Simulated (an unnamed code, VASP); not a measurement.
# Cross-check of Ti (zigzag Ti chain) between VASP and the unnamed code, part 2 of 2

One calculation is typed for both programs; each brings its own data sets. How far apart do they land? The structure shown is the start of the unnamed-code relaxation below; VASP solves that cell, so the two are compared at the walk's first step. Other levels of theory on this material are compared in a session of their own.

VASP 6.6.1 and the unnamed code.

So far. Step 4 (Side by side): The forces differ by 71 meV/Å r.m.s., which is 16.2 % of the r.m.s. force of 0.437 eV/Å (both taken over all components). Moments aren't recorded for both runs of this pair, so they may hold unlike magnetic states.

In doubt: warnings of the run leave room for a lower electronic state (step 5), so energies may not be the lowest and differences between runs may mislead.

**5. The unnamed code: relaxation, LDA**

Level of this step: the unnamed code beside VASP: Kohn-Sham DFT, plane waves, LDA (unnamed code).

The two programs are compared at the cell with which this relaxation starts, whose forces are those of its first step.

The structure compared here is the start of the unnamed-code relaxation; VASP solves that cell, so the two are compared at the walk's first step.

File input.yaml:

```yaml
crystal:
  lattice:
    - [9.0, 0.0, 0.0]
    - [0.0, 7.5, 0.0]
    - [0.0, 0.0, 5.3683213646]
  atoms:
    - { symbol: Ti, position: [0.420711469, 0.5, 0.0], spin: 2.0 }
    - { symbol: Ti, position: [0.579288531, 0.5, 0.5], spin: 2.0 }
magnetization:
  spin_polarized: true
kpoints:
  mp_grid: { grid: [1, 1, 15] }
scf:
  occupations: { method: fermi_dirac, width: 0.05 }
hamiltonian:
  xc: lda
relax:
  cell: { fix: [a, b, alpha, beta, gamma] }
  max_steps: 60
```

On the command line:

```
$ dft run input.yaml --threads 4 --pin off --max-ram 8192MiB --backend cpu --events-out ev --progress --plain --runs-dir out
```

Numbers of over 12 decimals in the logs are rounded to 6 here.

The log of the run:

```text
[...]
Crystal: 2 atoms, lattice volume = 362.362 Å³
Basis set: ecut = 420 eV, 7107 PW (Γ)
Bands: 18, of which v1, the nominal top of the filled ones, is band 12 counted from 1 (11 counted from 0)
Symmetry: 8 space group operations
[...]
k-points: 8 of 15
[...]
Starting moments: Σ|m| = 4 μB on 2 of 2 sites
[...]
-0.000000       0.000000       0.000184
  P = ⅓ Tr σ = 0.0015 GPa (0.015 kbar)
--- Relaxed structure (17 steps of the walk, 16 accepted, 1 SCFs on fresh bases) ---
[...]
cell:  # Å, volume = 167.7328 Å³
    - [9.0, 0.0, 0.0]
    - [0.0, 7.5, 0.0]
    - [0.0, 0.0, 2.484930]
  atoms:
    - { symbol: Ti, position: [0.388746, 0.500000, 0.0] }
    - { symbol: Ti, position: [0.611254, 0.500000, 0.500000] }
[key lines of the parts left out:]
SCF converged after 10 iterations
Magnetization: 0.0000 μB (12.0000 up, 12.0000 down)
Free energy (F): -4895.417208 eV
Fermi energy:    -0.171605 eV
```

Wall time 40 s (4 threads of Arm Neoverse V2, shared host).

**6. VASP: single point, LDA, start cell**

The same cell, functional (in two slightly different forms), mesh and smearing now go to VASP, with its own data sets.

File INCAR:

```
SYSTEM = Ti
PREC = Accurate
ENCUT = 400
EDIFF = 1E-06
NELM = 200
ISMEAR = -1
SIGMA = 0.05
LREAL = .FALSE.
ALGO = Normal
GGA = CA
NBANDS = 19
ISPIN = 2
MAGMOM = 0 0
LASPH = .TRUE.
LMAXMIX = 4
LORBIT = 11
LWAVE = .FALSE.
LCHARG = .FALSE.
ISIF = 2
GGA_COMPAT = .FALSE.
KPAR = 2
```

File POSCAR:

```
Ti
1.0
    9.0000000000      0.0000000000      0.0000000000
    0.0000000000      7.5000000000      0.0000000000
    0.0000000000      0.0000000000      5.3683210000
Ti
2
Direct
    0.4207114444      0.5000000000      0.0000000000
    0.5792885556      0.5000000000      0.5000000931
```

File KPOINTS:

```
Automatic mesh
0
Gamma
1 1 15
0 0 0
```

The projector-augmented-wave data sets are Ti_sv (LDA family, release 64).

On the command line:

```
$ mpirun -np 2 vasp_std
```

The log of the run:

```text
[banner, memory and clock lines left out]
running    2 mpi-ranks, on    1 nodes
[...]
LDA part: xc-table for (Slater(with rela. corr.)+CA(PZ))
 , standard interpolation
 POSCAR, INCAR and KPOINTS ok, starting setup
[...]
entering main loop
       N       E                     dE             d eps       ncg     rms          rms(c)
DAV:   1     0.142873797958E+03    0.14287E+03   -0.10860E+04   840   0.783E+02
DAV:   2     0.170076000381E+02   -0.12587E+03   -0.12451E+03   764   0.260E+02
DAV:   3    -0.624403153504E+01   -0.23252E+02   -0.22817E+02  1201   0.742E+01
DAV:   4    -0.866281140767E+01   -0.24188E+01   -0.23853E+01   837   0.233E+01
[...]
DAV:  22    -0.701971745849E+01   -0.39841E-05   -0.13275E-05   767   0.142E-02    0.451E-03
DAV:  23    -0.701971943328E+01   -0.19748E-05   -0.36781E-06   658   0.868E-03    0.261E-03
DAV:  24    -0.701971996677E+01   -0.53349E-06   -0.57467E-07   467   0.598E-03
   1 F= -.70197200E+01 E0= -.69328061E+01  d E =-.173828E+00  mag=    -0.0002
```

Hardware: 2 MPI ranks of Intel Xeon Platinum 8375C at 2.90GHz (Ice Lake), shared host.

From OUTCAR (step 6):

```text
  Total       -2.5167865     -0.8417931     -8.9806143      0.0000000      0.0000000      0.0000000
  in kB      -11.1279382     -3.7219770    -39.7076676      0.0000000      0.0000000      0.0000000
  external PRESSURE =     -18.1858610 kB  Pullay stress =       0.0000000 kB

 POSITION                                       TOTAL-FORCE (eV/Angst)
 -----------------------------------------------------------------------------------
      3.78640      3.75000      0.00000         1.470648      0.000000      0.000000
      5.21360      3.75000      2.68416        -1.470648      0.000000      0.000000
 -----------------------------------------------------------------------------------
    total drift:                                0.000637      0.000000     -0.000991

  FREE ENERGIE OF THE ION-ELECTRON SYSTEM (eV)
  ---------------------------------------------------
  free  energy   TOTEN  =        -7.0197199668 eV

  energy  without entropy=       -6.8458921627  energy(sigma->0) =       -6.93280606

 magnetization (x)
# of ion       s       p       d       tot
------------------------------------------
    1       -0.000   0.000  -0.000  -0.000
    2       -0.000   0.000  -0.000  -0.000
--------------------------------------------------
tot         -0.000   0.000  -0.000  -0.000

[... 1 part as in an earlier step ...]

[... 2 further parts left out ...]
[key lines of the parts left out:]
E-fermi :  -2.1114
```

**7. Differences**

What differs besides the data sets and the points named for the pairs above, as far as they apply: the two LDA forms differ slightly; VASP's log shows a relativistic correction to its local exchange, the unnamed code's none. Total energies have different zeros and are not compared.

Forces (eV/Å; atoms numbered as in POSCAR):

| atom | unnamed code x, y, z | VASP x, y, z |
| --- | --- | --- |
| Ti1 | 0.823, 0.000, 0.000 | 1.471, 0.000, 0.000 |
| Ti2 | -0.823, 0.000, 0.000 | -1.471, 0.000, 0.000 |

The forces differ by 374 meV/Å r.m.s., which is 44.0 % of the r.m.s. force of 0.849 eV/Å (both taken over all components). At the cell compared the moments add up to 5.84 μB in the unnamed code and 0.00 μB in VASP, so unlike magnetic states are compared.

**8. What came out**

```json
{
  "r.m.s. force difference (single point, RPBE, start cell)": "16 % of the r.m.s. force",
  "r.m.s. force difference (single point, LDA, start cell)": "44 % of the r.m.s. force"
}
```

What this shows: The r.m.s. force difference is 44 % of the r.m.s. force (single point, LDA, start cell), beyond the 3 % picked in this series as the mark of a large difference. What causes the difference of the single point, RPBE, start cell pair stays open here. The single point, LDA, start cell pair compares unlike magnetic states, so its differences don't measure the programs. What causes the difference of the single point, LDA, start cell pair stays open here. 6 further pairs of this series are not shown here. How closely two codes agree says nothing of how well the functional describes the real material.

[Lines on the potential files, build, host, timing and source positions are cut from VASP's logs without a mark.]

[Logs are printed without paths, hosts, clocks, repeated set-up lines and the standing remarks that a program may print on its own settings, such as how far it seeks lower states.]

[Hosts, paths, dates, database ids (printed as entryN), source tags and the programs' standing remarks are cut or masked in the printed files.]

[VASP runs that did not converge can be left out without a line of their own.]
